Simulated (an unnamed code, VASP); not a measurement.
# Cross-check of Al2O3 (partly crystallised Al2O3 at 2000 K) between VASP and the unnamed code, part 2 of 2

Wanted: the spread between two codes on one cell, functional and k mesh. Of the first pair: The structure shown is the start of the unnamed-code relaxation below; VASP solves that cell, so the two are compared at the walk's first step.

VASP 6.6.1 and the unnamed code.

So far. Step 3 (VASP: single point, RPBE, start cell, pair 1): The run ends at a pressure of 17.28 GPa, with forces up to 12 eV/Å.

### 4. Side by side

Known differences besides the potentials themselves: the cutoff is 420 eV in the unnamed code and 520 eV in VASP (PREC = Accurate, projectors in real space); the unnamed code makes its cores anew for this functional, VASP keeps those of its PBE data sets. Total energies have different zeros and are not compared.

Forces on 9 of the 150 atoms, those with the largest forces and the largest differences (eV/Å; atoms numbered as in POSCAR):

```csv
atom,"unnamed code x, y, z","VASP x, y, z"
Al42,"3.602, 6.886, -6.438","3.595, 6.927, -6.452"
Al44,"-5.486, -3.431, -7.671","-5.488, -3.402, -7.685"
Al55,"10.039, -2.263, 0.392","10.119, -2.264, 0.399"
Al60,"-10.625, 3.340, 4.076","-10.640, 3.336, 4.071"
O68,"-10.181, 3.518, -0.671","-10.248, 3.521, -0.682"
O86,"6.826, 1.304, 6.870","6.842, 1.317, 6.905"
O87,"-0.773, 3.902, 2.300","-0.713, 3.936, 2.320"
O108,"0.902, -9.811, -1.959","0.902, -9.874, -1.967"
O150,"-6.615, 1.762, -2.757","-6.687, 1.782, -2.806"
```

The forces differ by 17 meV/Å r.m.s., which is 0.7 % of the r.m.s. force of 2.528 eV/Å (both taken over all components).

### 5. The unnamed code: relaxation, RPBE

This run makes the geometry at which the two programs are then compared. The cell compared in this pair holds 1473.80 Å³, against 1452.37 Å³ for the pair before.

The structure compared here is the end of the unnamed-code relaxation.

This is the run of step 2 again, met here at its other cell.

### 6. VASP: single point, RPBE, relaxed cell, pair 2

The same cell, functional, mesh and smearing now go to VASP, with its own data sets.

Input file INCAR:

```
SYSTEM = Al2O3
PREC = Accurate
ENCUT = 600
EDIFF = 1E-06
NELM = 120
ISMEAR = -1
SIGMA = 0.172
LREAL = Auto
ALGO = Normal
GGA = RP
NBANDS = 465
LORBIT = 11
LWAVE = .FALSE.
LCHARG = .FALSE.
ISIF = 2
LASPH = .TRUE.
GGA_COMPAT = .FALSE.
EFERMI = MIDGAP
```

Input file POSCAR:

```
Al2O3
1.0
   11.6169990000      0.1344570000     -0.0770780000
    0.1344570000     11.2266500000      0.4406030000
   -0.0770780000      0.4406030000     11.3198860000
Al O
60 90
Direct
    0.3099100000      0.9394500000      0.7155500000
    0.3050900000      0.9820000000      0.1885500000
    0.2984200000      0.6518100000      0.3907700000
    0.8138700000      0.9583300000      0.7255100000
    0.8130600000      0.9459000000      0.2328900000
    0.2306100000      0.4254000000      0.1717800000
    0.5817300000      0.2899400000      0.6948500000
    0.8281700000      0.2190100000      0.8281200000
    0.3452300000      0.2179700000      0.5793700000
    0.1800900000      0.7937900000      0.2305500000
    0.4901500000      0.7858800000      0.3902600000
    0.9647700000      0.7812900000      0.8830000000
    0.4579000000      0.7701200000      0.6216100000
    0.5235100000      0.0281500000      0.2471800000
    0.0748400000      0.2526300000      0.1864000000
    0.3317300000      0.5990900000      0.9414600000
    0.9776500000      0.7477900000      0.6369300000
    0.7087000000      0.8525400000      0.9894600000
    0.2788100000      0.6380200000      0.6643600000
    0.7100800000      0.4926000000      0.2664000000
    0.4354400000      0.4781700000      0.5426300000
    0.6781200000      0.7797200000      0.6431700000
    0.3458700000      0.2384600000      0.0591800000
    0.7182500000      0.7212800000      0.2739200000
    0.8250000000      0.2305900000      0.5669800000
    0.3204900000      0.3773500000      0.8021800000
    0.1940500000      0.8357400000      0.9649800000
    0.9694700000      0.4805000000      0.2764100000
    0.0718400000      0.2811700000      0.6902400000
    0.4408700000      0.4974100000      0.2671600000
[... 114 atom lines left out ...]
    0.9505800000      0.6442900000      0.5219500000
    0.1200500000      0.7081800000      0.9045800000
    0.3887700000      0.3522800000      0.1901500000
    0.8286300000      0.4257200000      0.5407800000
    0.6931600000      0.6084000000      0.6554600000
    0.0530100000      0.4509900000      0.4161900000
```

Input file KPOINTS:

```
Automatic mesh
0
Gamma
1 1 1
0 0 0
```

The projector-augmented-wave data sets are Al and O (PBE family, release 64).

Run with:

```console
> export OMP_NUM_THREADS=3
> mpirun -np 1 vasp_gam
```

Numbers of over 12 decimals in the logs are rounded to 6 here.

What it wrote:

```text
[banner, memory and clock lines left out]
running    1 mpi-ranks, on    1 nodes
[...]
Offloading initialized ...    1 GPUs detected
[...]
[... a notice as in an earlier step ...]

 LDA part: xc-table for (Slater+PW92), standard interpolation
 POSCAR, INCAR and KPOINTS ok, starting setup
[...]
entering main loop
       N       E                     dE             d eps       ncg     rms          rms(c)
DAV:   1     0.656515715604E+04    0.65652E+04   -0.46442E+05   946   0.174E+03
DAV:   2    -0.639436232160E+03   -0.72046E+04   -0.69526E+04  1139   0.385E+02
DAV:   3    -0.117410114296E+04   -0.53466E+03   -0.53080E+03  1108   0.108E+02
DAV:   4    -0.118335741683E+04   -0.92563E+01   -0.92220E+01  1100   0.157E+01
[...]
DAV:  17    -0.105056986046E+04    0.44887E-05   -0.37390E-05  1108   0.152E-02    0.983E-03
DAV:  18    -0.105056986096E+04   -0.50033E-06   -0.16024E-05  1084   0.698E-03    0.542E-03
DAV:  19    -0.105056986011E+04    0.85374E-06   -0.32093E-06   868   0.410E-03
   1 F= -.10505699E+04 E0= -.10505696E+04  d E =-.422978E-03
```

OUTCAR, selected parts (step 6):

```text
  FREE ENERGIE OF THE ION-ELECTRON SYSTEM (eV)
  ---------------------------------------------------
  free  energy   TOTEN  =     -1050.5698601068 eV

  energy  without entropy=    -1050.5694371290  energy(sigma->0) =    -1050.56964862
```

The run ends at a pressure of -0.79 GPa, with forces up to 0.048 eV/Å.

### 7. Side by side

What differs besides the data sets and the points named for the pairs above, as far as they apply: the cutoff is 420 eV in the unnamed code and 600 eV in VASP (PREC = Accurate, projectors in real space). Total energies have different zeros and are not compared.

Compared:

```csv
quantity,unnamed code,VASP,difference
pressure (GPa),0.00,-0.79,+0.79
gap on the k mesh (eV),3.407,3.386,+0.020
```

The largest component of a force difference here is 40 meV/Å. A gap on the mesh is an upper bound, since the band edges may lie between its points.

### 8. What came out

- r.m.s. force difference (single point, RPBE, start cell, pair 1): 0.66 % of the r.m.s. force
- difference in gap on the k mesh (single point, RPBE, relaxed cell, pair 2): 0.020 eV
- r.m.s. force difference (single point, RPBE, relaxed cell, pair 2): 11 meV/Å
- difference in pressure (single point, RPBE, relaxed cell, pair 2): 0.79 GPa

The r.m.s. force difference is 11 meV/Å (single point, RPBE, relaxed cell, pair 2), within the 12 meV/Å picked in this series as the mark of a large difference. How closely two codes agree says nothing of how well the functional describes the real material.

[Lines on the potential files, build, host, timing and source positions are cut from VASP's logs without a mark.]

[Logs are printed without paths, hosts, clocks, repeated set-up lines and the standing remarks that a program may print on its own settings, such as how far it seeks lower states.]

[Hosts, paths, dates, database ids (printed as entryN), source tags and the programs' standing remarks are cut or masked in the printed files.]

[VASP runs that did not converge can be left out without a line of their own.]
